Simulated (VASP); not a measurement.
# SrCa3Ti4O12 (P1) in VASP: single point with PBEsol

Aim: the single point of SrCa3Ti4O12 with PBEsol.

All numbers are computed with VASP 6.6.1; they aren't measurements. Logs are shortened: lines on timing, memory, paths and dates and some standing lists are left out, and cuts for length are marked.

### 1 The cell of the first run

The typed cell holds 40 atoms: a = 7.660 Å, b = 7.660 Å, c = 7.660 Å, α = 90.00°, β = 90.00°, γ = 90.00°.

### 2 Single point, PBEsol

INCAR reads:

```
ALGO = Normal ; EDIFF = 1E-6
ENCUT = 700 ; GGA = PS
GGA_COMPAT = F ; ISIF = 2
ISMEAR = -1 ; ISYM = -1
LASPH = T ; LCHARG = F
LREAL = Auto ; LWAVE = F
NBANDS = 186 ; NELM = 120
PREC = Accurate ; SIGMA = 0.05
```

KPOINTS reads:

```
explicit points
1
Reciprocal
  0.25000000   0.25000000   0.25000000 1
```

POSCAR reads:

```
SrCa3Ti4O12
1.0
    7.6598566474      0.0000000000      0.0000000000
    0.0000000000      7.6598566474      0.0000000000
    0.0000000000      0.0000000000      7.6598566474
Sr Ca Ti O
2 6 8 24
Direct
    0.0108450000      0.9979810000      0.0128370000
    0.5119440000      0.9978460000      0.0099590000
    0.0184250000      0.9968610000      0.5114560000
    0.9859080000      0.4971530000      0.9779410000
    0.9749350000      0.4974300000      0.4853840000
    0.5114530000      0.9966930000      0.5171290000
    0.4800740000      0.4975900000      0.9838230000
    0.4837170000      0.4978800000      0.4768260000
    0.2466860000      0.2482560000      0.2508200000
    0.2493750000      0.2491660000      0.7443760000
    0.2445560000      0.7433990000      0.2511270000
    0.2498560000      0.7440730000      0.7429560000
    0.7469700000      0.2484230000      0.2491710000
    0.7471510000      0.2494710000      0.7455230000
    0.7477170000      0.7423670000      0.2470550000
    0.7461030000      0.7434360000      0.7460540000
    0.2177330000      0.2896150000      0.0025750000
    0.2939140000      0.2167790000      0.5018430000
    0.2202130000      0.7126650000      0.0018580000
    0.2873870000      0.7874590000      0.5010880000
    0.7844780000      0.2226820000      0.0028660000
    0.7151940000      0.2945790000      0.5017940000
    0.7795040000      0.7800770000      0.0020160000
    0.7171820000      0.7081830000      0.5009340000
    0.0016600000      0.2156090000      0.2939410000
    0.0038190000      0.2875640000      0.7142260000
    0.0009610000      0.7870900000      0.2887530000
    0.0030220000      0.7158580000      0.7157220000
    0.5014890000      0.2952000000      0.2172380000
    0.5038420000      0.2239930000      0.7835210000
    0.5008380000      0.7065880000      0.2199250000
    0.5032170000      0.7804730000      0.7768880000
    0.2771930000      0.0018220000      0.2210380000
    0.2207960000      0.0019050000      0.7729910000
    0.2192710000      0.5012410000      0.3004180000
    0.2953160000      0.5013900000      0.7219780000
    0.7100010000      0.0019580000      0.2835630000
    0.7788430000      0.0020090000      0.7085620000
    0.8015220000      0.5010990000      0.2241140000
    0.7286670000      0.5012240000      0.7960750000
```

Potentials or basis: VASP PAW PBE potentials, release 64 (Sr_sv, Ca_sv, Ti_sv, O).

The run is started by

```
$ cat potpaw_PBE.64/Sr_sv/POTCAR potpaw_PBE.64/Ca_sv/POTCAR potpaw_PBE.64/Ti_sv/POTCAR potpaw_PBE.64/O/POTCAR > POTCAR
$ mpirun -np 1 vasp_std > vasp.out
```

OUTCAR:

```text
EDIFF = 1E-6
   ENCUT = 700
   GGA = PS
   ISIF = 2
   ISMEAR = -1
   ISYM = -1
   LASPH = T
   LREAL = Auto
   NELM = 120
   PREC = Accurate

 ion  position               nearest neighbor table
   1  0.011  0.998  0.013-  23 2.44  34 2.44  21 2.44  33 2.59  27 2.66  19 2.71  25 2.72  17 2.74
                            38 2.93  37 3.10  28 3.14  26 3.19   9 3.20  11 3.22  13 3.32  15 3.33
   2  0.512  0.998  0.010-  33 2.42  32 2.44  30 2.45  37 2.59  23 2.64  21 2.71  31 2.75  29 2.78
                            34 2.88  38 3.08  19 3.13  17 3.17  13 3.21  15 3.22  14 3.33  16 3.33
   3  0.018  0.997  0.511-  27 2.35  25 2.37  38 2.38  34 2.53   1 3.82   1 3.84
   4  0.986  0.497  0.978-  39 2.36  17 2.39  40 2.41  19 2.45   1 3.84   1 3.85
   5  0.975  0.497  0.485-  35 2.35  26 2.39  39 2.40  28 2.44  22 2.53  24 2.55
   6  0.511  0.997  0.517-  37 2.35  20 2.35  18 2.37  38 2.52   2 3.78   2 3.88
   7  0.480  0.498  0.984-  29 2.37  40 2.39  31 2.42  36 2.45  17 2.57   2 3.84   2 3.84
   8  0.484  0.498  0.477-  22 2.37  36 2.37  24 2.41  35 2.44  29 2.53  31 2.54
   9  0.247  0.248  0.251-  33 1.92  25 1.92  17 1.94  18 1.97  35 1.99  29 2.00   1 3.20   2 3.35

  10  0.249  0.249  0.744-  18 1.91  26 1.92  34 1.92  36 1.97  30 1.98  17 2.02   1 3.36   2 3.45

  11  0.245  0.743  0.251-  35 1.90  27 1.92  19 1.93  20 1.97  31 2.00  33 2.01   1 3.22   2 3.38

  12  0.250  0.744  0.743-  36 1.90  20 1.90  28 1.91  32 1.98  34 2.00  19 2.01   1 3.38   2 3.46

  13  0.747  0.248  0.249-  21 1.92  37 1.93  29 1.93  22 1.98  39 1.99  25 2.00   2 3.21   1 3.32

  14  0.747  0.249  0.746-  30 1.90  22 1.91  38 1.93  40 1.97  26 2.00  21 2.00   2 3.33   1 3.46

  15  0.748  0.742  0.247-  39 1.90  23 1.91  31 1.92  24 1.98  27 2.00  37 2.03   2 3.22   1 3.33

  16  0.746  0.743  0.746-  32 1.90  40 1.90  24 1.91  28 1.99  23 2.00  38 2.02   2 3.33   1 3.48

  17  0.218  0.290  0.003-   9 1.94  10 2.02   4 2.39   7 2.57   1 2.74   2 3.17
  18  0.294  0.217  0.502-  10 1.91   9 1.97   6 2.37
  19  0.220  0.713  0.002-  11 1.93  12 2.01   4 2.45   1 2.71   2 3.13
  20  0.287  0.787  0.501-  12 1.90  11 1.97   6 2.35
  21  0.784  0.223  0.003-  13 1.92  14 2.00   1 2.44   2 2.71
  22  0.715  0.295  0.502-  14 1.91  13 1.98   8 2.37   5 2.53
  23  0.780  0.780  0.002-  15 1.91  16 2.00   1 2.44   2 2.64
  24  0.717  0.708  0.501-  16 1.91  15 1.98   8 2.41   5 2.55
  25  0.002  0.216  0.294-   9 1.92  13 2.00   3 2.37   1 2.72
  26  0.004  0.288  0.714-  10 1.92  14 2.00   5 2.39   1 3.19
  27  0.001  0.787  0.289-  11 1.92  15 2.00   3 2.35   1 2.66
  28  0.003  0.716  0.716-  12 1.91  16 1.99   5 2.44   1 3.14
  29  0.501  0.295  0.217-  13 1.93   9 2.00   7 2.37   8 2.53   2 2.78
  30  0.504  0.224  0.784-  14 1.90  10 1.98   2 2.45
  31  0.501  0.707  0.220-  15 1.92  11 2.00   7 2.42   8 2.54   2 2.75
  32  0.503  0.780  0.777-  16 1.90  12 1.98   2 2.44
  33  0.277  0.002  0.221-   9 1.92  11 2.01   2 2.42   1 2.59
  34  0.221  0.002  0.773-  10 1.92  12 2.00   1 2.44   3 2.53   2 2.88
  35  0.219  0.501  0.300-  11 1.90   9 1.99   5 2.35   8 2.44
  36  0.295  0.501  0.722-  12 1.90  10 1.97   8 2.37   7 2.45
  37  0.710  0.002  0.284-  13 1.93  15 2.03   6 2.35   2 2.59   1 3.10
  38  0.779  0.002  0.709-  14 1.93  16 2.02   3 2.38   6 2.52   1 2.93   2 3.08
  39  0.802  0.501  0.224-  15 1.90  13 1.99   4 2.36   5 2.40
  40  0.729  0.501  0.796-  16 1.90  14 1.97   7 2.39   4 2.41

IMPORTANT INFORMATION: All symmetrisations will be switched off!
NOSYMM: (Re-)initialisation of all symmetry stuff for point group C_1.

----------------------------------------------------------------------------------------

                                     Primitive cell

  volume of cell :     449.4299

  direct lattice vectors                    reciprocal lattice vectors
     7.659856647  0.000000000  0.000000000     0.130550746  0.000000000  0.000000000
     0.000000000  7.659856647  0.000000000     0.000000000  0.130550746  0.000000000
     0.000000000  0.000000000  7.659856647     0.000000000  0.000000000  0.130550746

  length of vectors
     7.659856647  7.659856647  7.659856647     0.130550746  0.130550746  0.130550746

  position of ions in fractional coordinates (direct lattice)
     0.010845000  0.997981000  0.012837000
     0.511944000  0.997846000  0.009959000
     0.018425000  0.996861000  0.511456000
     0.985908000  0.497153000  0.977941000
     0.974935000  0.497430000  0.485384000
     0.511453000  0.996693000  0.517129000
[... 32 lines left out ...]
     0.801522000  0.501099000  0.224114000
     0.728667000  0.501224000  0.796075000

  ion indices of the primitive-cell ions
   primitive index   ion index
                 1           1
                 2           2
                 3           3
                 4           4
                 5           5
                 6           6
[... 32 lines left out ...]
                39          39
                40          40

----------------------------------------------------------------------------------------

 KPOINTS: explicit points

Read explicit list of k-points.

 Found      1 k-points:

 Following reciprocal coordinates:
            Coordinates               Weight
  0.250000  0.250000  0.250000      1.000000
   k-points           NKPTS =      1   k-points in BZ     NKDIM =      1   number of bands    NBANDS=    186
   number of dos      NEDOS =    301   number of ions     NIONS =     40
   total plane-waves  NPLWV = 343000
   dimension x,y,z NGX =    70 NGY =   70 NGZ =   70
   dimension x,y,z NGXF=   140 NGYF=  140 NGZF=  140
   ions per type =               2   6   8  24
   NGX,Y,Z   is equivalent  to a cutoff of  15.19, 15.19, 15.19 a.u.
   NGXF,Y,Z  is equivalent  to a cutoff of  30.38, 30.38, 30.38 a.u.
 SYSTEM =  unknown system
   PREC   = accura    normal or accurate (medium, high low for compatibility)
   ISTART =      0    job   : 0-new  1-cont  2-samecut
   ICHARG =      2    charge: 1-file 2-atom 10-const
   ISPIN  =      1    spin polarized calculation?
   LNONCOLLINEAR =      F non collinear calculations
   LSORBIT =      F    spin-orbit coupling
   LASPH  =      T    aspherical Exc in radial PAW
   ENCUT  =  700.0 eV  51.45 Ry    7.17 a.u.  16.52 16.52 16.52*2*pi/ulx,y,z
   NELM   =    120;   NELMIN=  2; NELMDL= -5     # of ELM steps
   EDIFF  = 0.1E-05   stopping-criterion for ELM
   LREAL  =      T    real-space projection
   EDIFFG = 0.1E-04   stopping-criterion for IOM
   NSW    =      0    number of steps for IOM
   IBRION =     -1    ionic relax: 0-MD 1-quasi-New 2-CG
   NFREE  =      0    steps in history (QN), initial steepest desc. (CG)
   ISIF   =      2    stress and relaxation
   ISYM   =     -1    0-nonsym 1-usesym 2-fastsym
   POTIM  = 0.5000    time-step for ionic-motion
   TEBEG  =    0.0;   TEEND  =   0.0 temperature during run
   PSTRESS=    0.0 pullay stress
   NELECT =     320.0000    total number of electrons
   NUPDOWN=      -1.0000    fix difference up-down
   EMIN   =  10.00;   EMAX   =-10.00  energy-range for DOS
   EFERMI =   0.00;   METHOD = LEGACY
   ISMEAR =    -1;   SIGMA  =   0.05  broadening in eV -4-tet -1-fermi 0-gaus
   EFERMI_NEDOS =   21; number of points for ismear=-14 and -15
   IALGO  =     38    algorithm
   IMIX   =      4    mixing-type and parameters
     AMIX     =   0.40;   BMIX     =  1.00
     AMIX_MAG =   1.60;   BMIX_MAG =  1.00
  volume/ion in A,a.u.               =      11.24        75.82
  Fermi-wavevector in a.u.,A,eV,Ry     =   1.461855  2.762505 29.075907  2.137019
  Thomas-Fermi vector in A             =   2.578137
   LORBIT       =      0    0 simple, 1 ext, 2 COOP (PROOUT), +10 PAW based schemes
   GGA     = PS    functional components
   LHFCALC =     F    Hartree Fock is set to
   AEXX    =    0.0000 exact exchange contribution
   IVDW    =     0    specifies the selected vdW correction
   LEPSILON=     F    determine dielectric tensor
   LRPA    =     F    only Hartree local field effects (RPA)
 non-spin polarized calculation
  energy-cutoff  :      700.00
  volume of cell :      449.43
 maximum number of plane-waves:     18892
 NGX is ok and might be reduce to    70
   NGX = 33   NGY = 33   NGZ = 33

 number of electron     320.0000004 magnetization

 Free energy of the ion-electron system (eV)
  ---------------------------------------------------
  ext. energy  EPLUGINS =         0.00000000
  ---------------------------------------------------
  free energy    TOTEN  =      -337.72438476 eV

  energy without entropy =     -337.72438476  energy(sigma->0) =     -337.72438476

 E-fermi :   5.1738     XC(G=0): -11.6339

 val. band max:        3.8036473858   @ k =   0.2500   0.2500   0.2500
 cond. band min:       6.7912885044   @ k =   0.2500   0.2500   0.2500
 fundamental gap:      2.9876411187
 Fermi energy:         5.1737841969

 k-point     1 :       0.2500    0.2500    0.2500
  band No.  band energies     occupation
      1     -51.9028      2.00000
      2     -51.9013      2.00000
      3     -51.9002      2.00000
      4     -51.8990      2.00000
      5     -51.8977      2.00000
      6     -51.8975      2.00000
[... 164 lines left out ...]
    171       7.7396      0.00000
    172       7.8150      0.00000
 [bands above 172 left out]

------------------------ aborting loop because EDIFF is reached ----------------------------------------

  FORCE on cell =-STRESS in cart. coord.  units (eV):
  Direction    XX          YY          ZZ          XY          YZ          ZX
  --------------------------------------------------------------------------------------
  -------------------------------------------------------------------------------------
  Total        1.9160482      0.4359501      1.7193028     -0.9462067     -0.9356231      1.6165935
  in kB        6.8305408      1.5541232      6.1291611     -3.3731425     -3.3354127      5.7630117
  external PRESSURE =       4.8379417 kB  Pullay stress =       0.0000000 kB

 VOLUME and BASIS-vectors are now :
 -----------------------------------------------------------------------------
  energy-cutoff  :      700.00
  volume of cell :      449.43
      direct lattice vectors                 reciprocal lattice vectors
     7.659856647  0.000000000  0.000000000     0.130550746  0.000000000  0.000000000
     0.000000000  7.659856647  0.000000000     0.000000000  0.130550746  0.000000000
     0.000000000  0.000000000  7.659856647     0.000000000  0.000000000  0.130550746

 POSITION                                       TOTAL-FORCE (eV/Angst)
 -----------------------------------------------------------------------------------
      0.08307      7.64439      0.09833         0.002212      0.005299      0.000349
      3.92142      7.64336      0.07628         0.007880      0.003016      0.001164
      0.14113      7.63581      3.91768         0.008896      0.004020      0.009942
      7.55191      3.80812      7.49089         0.006600      0.005745     -0.001331
      7.46786      3.81024      3.71797         0.008774      0.008011      0.010026
      3.91766      7.63453      3.96113         0.006464      0.004107     -0.001633
[... 32 lines left out ...]
      6.13954      3.83835      1.71668        -0.009625     -0.017930      0.003499
      5.58148      3.83930      6.09782        -0.003696     -0.014955      0.000657
 -----------------------------------------------------------------------------------
    total drift:                               -0.036690     -0.022405     -0.001009

  FREE ENERGIE OF THE ION-ELECTRON SYSTEM (eV)
  ---------------------------------------------------
  free  energy   TOTEN  =      -337.7243847629 eV

  energy  without entropy=     -337.7243847629  energy(sigma->0) =     -337.72438476
```

Wall time 6.4 min (1 thread of Intel Xeon Platinum 8488C (Sapphire Rapids), shared host); peak memory 0.75 GiB.

Results:

- Free energy: -337.7244 eV
- Pressure: 0.5 GPa
- Largest force: 0.038 eV/Å
- Band gap on the k mesh: 2.99 eV

Forces on the atoms (eV/Å):
```
Sr   0.002  0.005  0.000
Sr   0.008  0.003  0.001
Ca   0.009  0.004  0.010
Ca   0.007  0.006 -0.001
Ca   0.009  0.008  0.010
Ca   0.006  0.004 -0.002
Ca   0.000  0.010  0.003
Ca   0.006  0.011  0.003
Ti   0.012  0.018  0.007
Ti   0.011  0.009  0.012
Ti   0.014  0.006  0.005
Ti   0.008  0.008  0.011
Ti   0.011  0.012  0.008
Ti   0.020  0.005  0.000
Ti   0.003  0.011  0.010
Ti   0.024  0.015  0.002
O   -0.002 -0.004 -0.008
O    0.004  0.003 -0.013
O    0.007  0.001 -0.009
O   -0.018 -0.008 -0.014
O   -0.007  0.016 -0.015
O   -0.010 -0.002 -0.008
O   -0.017 -0.017 -0.015
O    0.007  0.005 -0.005
O   -0.013  0.005  0.010
O   -0.018 -0.006 -0.007
O   -0.014 -0.010 -0.015
O   -0.020  0.000  0.009
O   -0.012 -0.002 -0.001
O   -0.016  0.018 -0.006
O   -0.008  0.001  0.005
O   -0.019 -0.014 -0.017
O   -0.014 -0.014  0.032
O    0.022 -0.012 -0.011
O   -0.006 -0.020 -0.009
O   -0.002 -0.017 -0.007
O    0.017 -0.013  0.009
O    0.004 -0.010  0.010
O   -0.010 -0.018  0.003
O   -0.004 -0.015  0.001
```

Caveat: the PAW data sets were made with another functional, which shifts forces and pressure a little; a shifted mesh leaves out Γ, where band edges can lie. A k mesh can miss the band edges.
